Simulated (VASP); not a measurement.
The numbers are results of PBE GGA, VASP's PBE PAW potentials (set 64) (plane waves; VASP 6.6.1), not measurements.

VASP input:

**KPOINTS**
```
Automatic mesh
0
Gamma
11 11 1
0 0 0
```

INCAR:
```
ALGO = Normal   ! blocked Davidson
NSW = 50
EDIFF = 1E-5
NELMIN = 4
SIGMA = 0.1   ! width (eV)
IBRION = 2   ! conjugate gradients
LCHARG = F
GGA = PE   ! PBE
ISIF = 2
IDIPOL = 3
EDIFFG = -0.03   ! ionic stop
LWAVE = T
PREC = Normal
SYSTEM = Re(001) slab
ENCUT = 400
ISMEAR = 1
NELM = 100   ! most electronic steps
LMAXMIX = 6   ! l cut-off of mixed one-centre charges
DIPOL = 0.5 0.5 0.5
LDIPOL = T
LREAL = F   ! projection in real space or not
LASPH = T
```

**POSCAR**
```
Re(001) slab
1
    2.7723894834     0.0000000000     0.0000000000
   -1.3861947417     2.4009596068     0.0000000000
    0.0000000000     0.0000000000    33.0307490005
Re
8
Direct
  0.6666670000   0.3333330000   0.3302380000
  0.3333330000   0.6666670000   0.2623330000
  0.6666670000   0.3333330000   0.4660480000
  0.3333330000   0.6666670000   0.3981430000
  0.6666670000   0.3333330000   0.6018570000
  0.3333330000   0.6666670000   0.5339520000
  0.6666670000   0.3333330000   0.7376670000
  0.3333330000   0.6666670000   0.6697620000
```

POTCAR, in this order: Re (PBE.64 set). Program: vasp_std.

Output of the run:

File OSZICAR:
```
...
DAV:  62    -0.971938404663E+02   -0.55289E-04   -0.44078E-04   534   0.398E-02    0.866E-02
DAV:  63    -0.971938884827E+02   -0.48016E-04   -0.41579E-04   534   0.225E-02    0.878E-02
DAV:  64    -0.971939267512E+02   -0.38268E-04   -0.39014E-04   534   0.455E-02    0.897E-02
DAV:  65    -0.971939571810E+02   -0.30430E-04   -0.36543E-04   534   0.245E-02    0.981E-02
DAV:  66    -0.971939739153E+02   -0.16734E-04   -0.35189E-04   606   0.339E-02    0.111E-01
DAV:  67    -0.971939896501E+02   -0.15735E-04   -0.32287E-04   534   0.738E-02    0.151E-01
DAV:  68    -0.971940077969E+02   -0.18147E-04   -0.30730E-04   606   0.439E-02    0.186E-01
DAV:  69    -0.971940352948E+02   -0.27498E-04   -0.27903E-04   566   0.548E-02    0.169E-01
DAV:  70    -0.971940673595E+02   -0.32065E-04   -0.26318E-04   558   0.251E-02    0.174E-01
DAV:  71    -0.971940919599E+02   -0.24600E-04   -0.24504E-04   534   0.544E-02    0.179E-01
DAV:  72    -0.971941516560E+02   -0.59696E-04   -0.25574E-04   531   0.119E-01    0.105E-01
DAV:  73    -0.971941714940E+02   -0.19838E-04   -0.22033E-04   555   0.348E-02    0.103E-01
DAV:  74    -0.971941879979E+02   -0.16504E-04   -0.20529E-04   531   0.159E-02    0.102E-01
DAV:  75    -0.971942013163E+02   -0.13318E-04   -0.19198E-04   531   0.238E-02    0.102E-01
DAV:  76    -0.971942201091E+02   -0.18793E-04   -0.17931E-04   531   0.266E-02    0.888E-02
DAV:  77    -0.971942171475E+02    0.29616E-05   -0.17173E-04   531   0.588E-02    0.821E-02
DAV:  78    -0.971942257914E+02   -0.86439E-05   -0.15695E-04   534   0.235E-02    0.754E-02
DAV:  79    -0.971942420778E+02   -0.16286E-04   -0.14584E-04   534   0.477E-02    0.626E-02
DAV:  80    -0.971942496589E+02   -0.75811E-05   -0.13634E-04   531   0.308E-02    0.571E-02
DAV:  81    -0.971942645293E+02   -0.14870E-04   -0.12713E-04   531   0.479E-02    0.404E-02
DAV:  82    -0.971942618410E+02    0.26883E-05   -0.12333E-04   555   0.683E-02    0.572E-02
DAV:  83    -0.971942719384E+02   -0.10097E-04   -0.11163E-04   531   0.312E-02    0.515E-02
DAV:  84    -0.971942805112E+02   -0.85728E-05   -0.10386E-04   531   0.625E-02    0.687E-02
DAV:  85    -0.971942895203E+02   -0.90091E-05   -0.97866E-05   534   0.253E-02
   2 F= -.97194290E+02 E0= -.97194505E+02  d E =-.210836E+00
       N       E                     dE             d eps       ncg     rms          rms(c)
DAV:   1    -0.971940895920E+02    0.19092E-03   -0.19103E+00  1575   0.873E+00    0.450E-01
DAV:   2    -0.972066723092E+02   -0.12583E-01   -0.11667E-01  1693   0.793E+00    0.110E+00
DAV:   3    -0.972013263997E+02    0.53459E-02   -0.69511E-02  1868   0.571E+00    0.445E-01
DAV:   4    -0.972045850270E+02   -0.32586E-02   -0.42544E-02  2070   0.390E+00    0.623E-01
DAV:   5    -0.972007960095E+02    0.37890E-02   -0.23305E-02  2016   0.302E+00    0.363E-01
DAV:   6    -0.972009178919E+02   -0.12188E-03   -0.50685E-03  1982   0.131E+00    0.333E-01
DAV:   7    -0.972008493437E+02    0.68548E-04   -0.11746E-03  1932   0.584E-01    0.262E-01
DAV:   8    -0.972008790956E+02   -0.29752E-04   -0.73323E-04  1639   0.350E-01    0.208E-01
DAV:   9    -0.972008949444E+02   -0.15849E-04   -0.24270E-04  1087   0.211E-01    0.211E-01
DAV:  10    -0.972008745100E+02    0.20434E-04   -0.19817E-04  1068   0.241E-01    0.112E-01
DAV:  11    -0.972008802264E+02   -0.57164E-05   -0.15395E-04  1041   0.126E-01    0.808E-02
DAV:  12    -0.972008880984E+02   -0.78719E-05   -0.86502E-05   870   0.109E-01
   3 F= -.97200888E+02 E0= -.97200808E+02  d E =-.217434E+00
       N       E                     dE             d eps       ncg     rms          rms(c)
DAV:   1    -0.971970916011E+02    0.37886E-02   -0.44849E+00  1575   0.132E+01    0.518E-01
DAV:   2    -0.972121073860E+02   -0.15016E-01   -0.19109E-01  1671   0.995E+00    0.126E+00
DAV:   3    -0.972135706037E+02   -0.14632E-02   -0.47017E-02  1909   0.342E+00    0.770E-01
DAV:   4    -0.972172230329E+02   -0.36524E-02   -0.38320E-02  2039   0.339E+00    0.722E-01
DAV:   5    -0.972135066749E+02    0.37164E-02   -0.27770E-02  2008   0.308E+00    0.616E-01
DAV:   6    -0.972130080146E+02    0.49866E-03   -0.45871E-03  1983   0.783E-01    0.323E-01
DAV:   7    -0.972129268929E+02    0.81122E-04   -0.21383E-03  2006   0.562E-01    0.212E-01
DAV:   8    -0.972129400688E+02   -0.13176E-04   -0.98690E-04  1702   0.500E-01    0.238E-01
DAV:   9    -0.972129203732E+02    0.19696E-04   -0.28216E-04  1286   0.274E-01    0.171E-01
DAV:  10    -0.972129216795E+02   -0.13063E-05   -0.23521E-04  1015   0.211E-01    0.126E-01
DAV:  11    -0.972129172297E+02    0.44498E-05   -0.16448E-04   973   0.204E-01    0.131E-01
DAV:  12    -0.972129244396E+02   -0.72099E-05   -0.94128E-05   930   0.109E-01
   4 F= -.97212924E+02 E0= -.97212160E+02  d E =-.120363E-01
       N       E                     dE             d eps       ncg     rms          rms(c)
DAV:   1    -0.972129425896E+02   -0.25360E-04   -0.10152E-03  1635   0.213E-01    0.930E-02
DAV:   2    -0.972129556144E+02   -0.13025E-04   -0.16829E-04  1029   0.282E-01    0.919E-02
DAV:   3    -0.972129875903E+02   -0.31976E-04   -0.43187E-04   956   0.415E-01    0.820E-02
DAV:   4    -0.972130920474E+02   -0.10446E-03   -0.15275E-03  1000   0.748E-01    0.496E-02
DAV:   5    -0.972129623579E+02    0.12969E-03   -0.11380E-03   976   0.648E-01    0.192E-02
DAV:   6    -0.972129558345E+02    0.65234E-05   -0.10146E-04   928   0.183E-01    0.169E-02
DAV:   7    -0.972129584828E+02   -0.26482E-05   -0.27638E-05   641   0.553E-02
   5 F= -.97212958E+02 E0= -.97212201E+02  d E =-.120704E-01
       N       E                     dE             d eps       ncg     rms          rms(c)
DAV:   1    -0.972130078870E+02   -0.52052E-04   -0.23811E-01  1575   0.312E+00    0.144E-01
DAV:   2    -0.972143586894E+02   -0.13508E-02   -0.12987E-02  1665   0.276E+00    0.377E-01
DAV:   3    -0.972138849540E+02    0.47374E-03   -0.88647E-03  1980   0.195E+00    0.188E-01
DAV:   4    -0.972139849618E+02   -0.10001E-03   -0.42532E-03  1679   0.123E+00    0.211E-01
DAV:   5    -0.972137357893E+02    0.24917E-03   -0.12544E-03  1223   0.737E-01    0.155E-01
DAV:   6    -0.972137740805E+02   -0.38291E-04   -0.77393E-04  1688   0.347E-01    0.973E-02
DAV:   7    -0.972137329338E+02    0.41147E-04   -0.23563E-04  1389   0.328E-01    0.118E-01
DAV:   8    -0.972137165033E+02    0.16430E-04   -0.51761E-05   658   0.120E-01    0.121E-01
DAV:   9    -0.972137186325E+02   -0.21292E-05   -0.17143E-05   615   0.942E-02
   6 F= -.97213719E+02 E0= -.97213146E+02  d E =-.760150E-03
       N       E                     dE             d eps       ncg     rms          rms(c)
DAV:   1    -0.972137211645E+02   -0.46612E-05   -0.89089E-04  1695   0.232E-01    0.973E-02
DAV:   2    -0.972137242275E+02   -0.30631E-05   -0.46036E-05   860   0.171E-01    0.789E-02
DAV:   3    -0.972139492482E+02   -0.22502E-03   -0.12684E-03  1056   0.683E-01    0.590E-02
DAV:   4    -0.972140276648E+02   -0.78417E-04   -0.50015E-03  1336   0.131E+00    0.663E-02
DAV:   5    -0.972137151886E+02    0.31248E-03   -0.15431E-03  1094   0.712E-01    0.930E-03
DAV:   6    -0.972137241002E+02   -0.89116E-05   -0.11883E-04  1137   0.871E-02    0.192E-02
DAV:   7    -0.972137262702E+02   -0.21700E-05   -0.22333E-05   914   0.780E-02
   7 F= -.97213726E+02 E0= -.97213197E+02  d E =-.767787E-03
       N       E                     dE             d eps       ncg     rms          rms(c)
DAV:   1    -0.972138713251E+02   -0.14722E-03   -0.83774E-02  1575   0.184E+00    0.888E-02
DAV:   2    -0.972141005511E+02   -0.22923E-03   -0.25395E-03  1601   0.130E+00    0.130E-01
DAV:   3    -0.972141118429E+02   -0.11292E-04   -0.46025E-04  1577   0.383E-01    0.789E-02
DAV:   4    -0.972140970503E+02    0.14793E-04   -0.19802E-04   823   0.331E-01    0.631E-02
DAV:   5    -0.972140980847E+02   -0.10344E-05   -0.14429E-04   720   0.304E-01    0.646E-02
DAV:   6    -0.972141014337E+02   -0.33490E-05   -0.70061E-05   783   0.171E-01
   8 F= -.97214101E+02 E0= -.97213459E+02  d E =-.375164E-03
```

OUTCAR:
```
------------------------ aborting loop because EDIFF is reached ----------------------------------------
  FORCE on cell =-STRESS in cart. coord.  units (eV):
  Direction    XX          YY          ZZ          XY          YZ          ZX
  --------------------------------------------------------------------------------------
  Total       -2.7057316     -2.7057314     -1.0188355      0.0000000      0.0000000     -0.0000000
  in kB      -19.7168615    -19.7168596     -7.4243276      0.0000000      0.0000000     -0.0000000
  external PRESSURE =     -15.6193496 kB  Pullay stress =       0.0000000 kB
  volume of cell :      219.87
      direct lattice vectors                 reciprocal lattice vectors
     2.772389483  0.000000000  0.000000000     0.360699680  0.208250067  0.000000000
    -1.386194742  2.400959607  0.000000000     0.000000000  0.416500135  0.000000000
     0.000000000  0.000000000 33.030749001     0.000000000  0.000000000  0.030274821
 POSITION                                       TOTAL-FORCE (eV/Angst)
 -----------------------------------------------------------------------------------
      1.38620      0.80032     10.84174        -0.000000      0.000000      0.008211
     -0.00000      1.60064      8.73753        -0.000000      0.000000      0.016637
      1.38620      0.80032     15.35300         0.000000      0.000000      0.010870
     -0.00000      1.60064     13.17550         0.000000     -0.000000      0.027501
      1.38620      0.80032     19.85525        -0.000000      0.000000     -0.027501
     -0.00000      1.60064     17.67775        -0.000000      0.000000     -0.010870
      1.38620      0.80032     24.29322         0.000000     -0.000000     -0.016637
     -0.00000      1.60064     22.18901         0.000000     -0.000000     -0.008211
 -----------------------------------------------------------------------------------
    total drift:                                0.000000      0.000000      0.000000
  FREE ENERGIE OF THE ION-ELECTRON SYSTEM (eV)
  ---------------------------------------------------
  free  energy   TOTEN  =       -97.2141014337 eV

  energy  without entropy=      -97.2121749199  energy(sigma->0) =      -97.21345926

 reached required accuracy - stopping structural energy minimisation
```
(Selected blocks of OUTCAR.)

File CONTCAR:
```
Re(001) slab
   1.00000000000000
     2.7723894834000000    0.0000000000000000    0.0000000000000000
    -1.3861947417000000    2.4009596067999999    0.0000000000000000
     0.0000000000000000    0.0000000000000000   33.0307490005000020
  Re
     8
Direct
     0.6666669999999968    0.3333330000000032    0.3282318118064761
     0.3333330000000032    0.6666669999999968    0.2645271113694413
     0.6666669999999968    0.3333330000000032    0.4648093442876657
     0.3333330000000032    0.6666669999999968    0.3988859461447459
     0.6666669999999968    0.3333330000000032    0.6011140538552544
     0.3333330000000032    0.6666669999999968    0.5351906557123344
     0.6666669999999968    0.3333330000000032    0.7354728886305587
     0.3333330000000032    0.6666669999999968    0.6717681881935239
```

File OUTCAR:
```
 val. band max:        1.9403065046   @ k =   0.3636   0.0909   0.0000

 cond. band min:       1.9549660379   @ k =   0.3636  -0.0000   0.0000


 Fermi energy:         1.9541985032

 k-point     1 :       0.0000    0.0000    0.0000
  band No.  band energies     occupation
      1      -7.6327      2.00000
      2      -7.2028      2.00000
      3      -6.5495      2.00000
      4      -5.7824      2.00000
      5      -4.9698      2.00000
      6      -4.6275      2.00000
      7      -4.5415      2.00000
      8      -4.5345      2.00000
      9      -0.6040      2.00000
     10      -0.2311      2.00000
     11       0.1325      2.00000
     12       0.2034      2.00000
     13       0.2034      2.00000
     14       0.2202      2.00000
     15       0.2202      2.00000
     16       0.2690      2.00000
     17       0.3052      2.00000
     18       0.3052      2.00000
     19       0.3306      2.00000
     20       0.3306      2.00000
     21       0.4872      2.00000
     22       0.5343      2.00000
     23       0.5343      2.00000
     24       0.5982      2.00000
     25       0.7409      2.00000
     26       0.7409      2.00000
     27       0.9425      2.00000
     28       0.9425      2.00000
     29       1.0949      2.00000
     30       1.0949      2.00000
     31       1.4011      2.00000
     32       2.4056     -0.00000
     33       2.4448     -0.00000

 k-point     2 :       0.0909   -0.0000    0.0000
  band No.  band energies     occupation
      1      -7.3049      2.00000
      2      -6.8822      2.00000
      3      -6.2365      2.00000
      4      -5.4695      2.00000
      5      -4.6456      2.00000
      6      -4.2943      2.00000
      7      -4.2256      2.00000
      8      -4.2089      2.00000
      9      -0.9430      2.00000
     10      -0.5417      2.00000
     11      -0.2766      2.00000
     12      -0.2277      2.00000
     13      -0.1680      2.00000
     14      -0.0976      2.00000
     15       0.1141      2.00000
...
```

Unless said otherwise, spin-orbit coupling is left out, though it shifts the bands of the heavy elements here.

The cell is a thin slab with vacuum, built from Re (hcp): (001) face. VASP warned that the highest band is occupied, so more bands are needed.
